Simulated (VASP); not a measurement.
The input files of a VASP run:

**INCAR**
```
SYSTEM = Cr2Se3
PREC = Accurate
ENCUT = 400
EDIFF = 1E-6
NELM = 100
ALGO = Normal
LREAL = .FALSE.
LASPH = .TRUE.
ISMEAR = 0
SIGMA = 0.05
GGA = PE
LMAXMIX = 4
ISPIN = 2
MAGMOM = 3.0 3.0 0.0 0.0 0.0
LORBIT = 10
LWAVE = .FALSE.
LCHARG = .FALSE.
ISIF = 2
```

POSCAR:
```
Cr2Se3
1
    4.1278610000     0.0000000000     0.0000000000
   -2.0639300000     3.5748320000     0.0000000000
    0.0000000000     0.0000000000     6.4318320000
Cr Se
2 3
Direct
  0.3333330000   0.6666670000   0.2467000000
  0.6666670000   0.3333330000   0.7533000000
  0.0000000000   0.0000000000   0.0000000000
  0.3333330000   0.6666670000   0.6470000000
  0.6666670000   0.3333330000   0.3530000000
```

**KPOINTS**
```
Automatic mesh
0
Monkhorst-Pack
5 4 1
0 0 0
```

POTCAR, in this order: Cr_pv Se (PBE.64 set). Program: vasp_std.

Output

### standard output
```
 POSCAR found type information on POSCAR CrSe
 POSCAR found :  2 types and       5 ions
 Reading from existing POTCAR
 Reading from existing POTCAR
 LDA part: xc-table for (Slater+PW92), standard interpolation

 -----------------------------------------------------------------------------
|                                                                             |
|           W    W    AA    RRRRR   N    N  II  N    N   GGGG   !!!           |
|           W    W   A  A   R    R  NN   N  II  NN   N  G    G  !!!           |
|           W    W  A    A  R    R  N N  N  II  N N  N  G       !!!           |
|           W WW W  AAAAAA  RRRRR   N  N N  II  N  N N  G  GGG   !            |
|           WW  WW  A    A  R   R   N   NN  II  N   NN  G    G                |
|           W    W  A    A  R    R  N    N  II  N    N   GGGG   !!!           |
|                                                                             |
|     Your reciprocal lattice and k-lattice belong to different lattice       |
|     classes:                                                                |
|                                                                             |
|        The reciprocal lattice is hexagonal,                                 |
|        whereas your k-lattice is simple monoclinic.                         |
|                                                                             |
|     Results are often still useful ...                                      |
|                                                                             |
 -----------------------------------------------------------------------------

 POSCAR, INCAR and KPOINTS ok, starting setup
 WAVECAR not read
 entering main loop
       N       E                     dE             d eps       ncg     rms          rms(c)
DAV:   1     0.351612290581E+03    0.35161E+03   -0.19561E+04  1192   0.123E+03
DAV:   2    -0.339339662635E+01   -0.35501E+03   -0.34269E+03  1176   0.363E+02
DAV:   3    -0.322656461777E+02   -0.28872E+02   -0.27783E+02  1400   0.979E+01
DAV:   4    -0.331502647981E+02   -0.88462E+00   -0.87316E+00  1252   0.158E+01
DAV:   5    -0.331701373825E+02   -0.19873E-01   -0.19832E-01  1460   0.247E+00    0.169E+01
DAV:   6    -0.354252421363E+02   -0.22551E+01   -0.54905E+01  1428   0.551E+01    0.248E+01
DAV:   7    -0.304287932751E+02    0.49964E+01   -0.24291E+01  1336   0.468E+01    0.641E+00
DAV:   8    -0.306330387725E+02   -0.20425E+00   -0.17528E+00  1128   0.680E+00    0.318E+00
DAV:   9    -0.306356340676E+02   -0.25953E-02   -0.21767E-01  1288   0.301E+00    0.147E+00
DAV:  10    -0.306338293327E+02    0.18047E-02   -0.51147E-02  1296   0.186E+00    0.739E-01
DAV:  11    -0.306363390902E+02   -0.25098E-02   -0.88922E-03  1364   0.612E-01    0.288E-01
DAV:  12    -0.306369299500E+02   -0.59086E-03   -0.12644E-03  1344   0.226E-01    0.134E-01
DAV:  13    -0.306369293440E+02    0.60596E-06   -0.13647E-04  1312   0.617E-02    0.880E-02
DAV:  14    -0.306369483780E+02   -0.19034E-04   -0.14051E-04  1272   0.751E-02    0.175E-02
DAV:  15    -0.306369513588E+02   -0.29808E-05   -0.91393E-06  1192   0.194E-02    0.774E-03
DAV:  16    -0.306369524721E+02   -0.11133E-05   -0.11957E-06   816   0.754E-03    0.444E-03
DAV:  17    -0.306369530533E+02   -0.58115E-06   -0.10165E-06   768   0.600E-03
   1 F= -.30636953E+02 E0= -.30633773E+02  d E =-.635937E-02  mag=     6.0000
```

OUTCAR:
```
------------------------ aborting loop because EDIFF is reached ----------------------------------------
  FORCE on cell =-STRESS in cart. coord.  units (eV):
  Direction    XX          YY          ZZ          XY          YZ          ZX
  --------------------------------------------------------------------------------------
  Total        1.6682594      1.6682590      3.8091628      0.0000002     -0.0000000     -0.0000000
  in kB       28.1616939     28.1616862     64.3020360      0.0000039     -0.0000000     -0.0000000
  external PRESSURE =      40.2084721 kB  Pullay stress =       0.0000000 kB
  volume of cell :       94.91
      direct lattice vectors                 reciprocal lattice vectors
     4.127861000  0.000000000  0.000000000     0.242256219  0.139866679  0.000000000
    -2.063930000  3.574832000  0.000000000     0.000000000  0.279733425  0.000000000
     0.000000000  0.000000000  6.431832000     0.000000000  0.000000000  0.155476698
 POSITION                                       TOTAL-FORCE (eV/Angst)
 -----------------------------------------------------------------------------------
     -0.00000      2.38322      1.58673         0.000000      0.000000     -0.238861
      2.06393      1.19161      4.84510        -0.000000      0.000000      0.238861
      0.00000      0.00000      0.00000         0.000000      0.000000      0.000000
     -0.00000      2.38322      4.16140         0.000000     -0.000000     -0.029923
      2.06393      1.19161      2.27044        -0.000000      0.000000      0.029923
 -----------------------------------------------------------------------------------
    total drift:                                0.000000     -0.000000      0.000000
  FREE ENERGIE OF THE ION-ELECTRON SYSTEM (eV)
  ---------------------------------------------------
  free  energy   TOTEN  =       -30.6369530533 eV

  energy  without entropy=      -30.6305936831  energy(sigma->0) =      -30.63377337

 total charge

# of ion       s       p       d       tot
------------------------------------------
    1        0.257   6.199   4.154  10.611
    2        0.257   6.199   4.154  10.611
    3        1.494   2.249   0.030   3.773
    4        1.482   2.361   0.063   3.906
    5        1.482   2.361   0.063   3.906
--------------------------------------------------
tot          4.972  19.371   8.464  32.807

 magnetization (x)

# of ion       s       p       d       tot
------------------------------------------
    1        0.050   0.034   3.062   3.145
    2        0.050   0.034   3.062   3.145
    3        0.020  -0.233   0.011  -0.202
    4        0.000  -0.269   0.022  -0.247
    5        0.000  -0.269   0.022  -0.247
--------------------------------------------------
tot          0.121  -0.703   6.178   5.595
```
(Selected blocks of OUTCAR.)

**Question.** From input and log, find the fault in this run and mend it.

**Answer.** The cause: the mesh has unequal divisions along equivalent axes and breaks the lattice's symmetry. It also has only one division along c, too few for this short axis. The mended mesh changes both, so the differences below belong to the two together. The run ends without an error. Against the sound run, the energy per atom (σ→0) falls by 0.045 eV/atom; the pressure drops by 0.05 GPa; the largest force decreases by 0.297 eV/Å; the cell moment stays essentially unchanged. To mend it, correct KPOINTS.
File KPOINTS:
```
Automatic mesh
0
Gamma
5 5 3
0 0 0
```
The mended run (PBE GGA, plane waves, VASP's PBE PAW potentials (set 64)) converges, and its OSZICAR ends with
```
   1 F= -.30411900E+02 E0= -.30411090E+02  d E =-.162060E-02  mag=     6.0000
```

The structure was generated: Cr2Se3 was put into the A-La2O3 type (P-3m1), which need not be its known phase. The cell was not relaxed at this level.
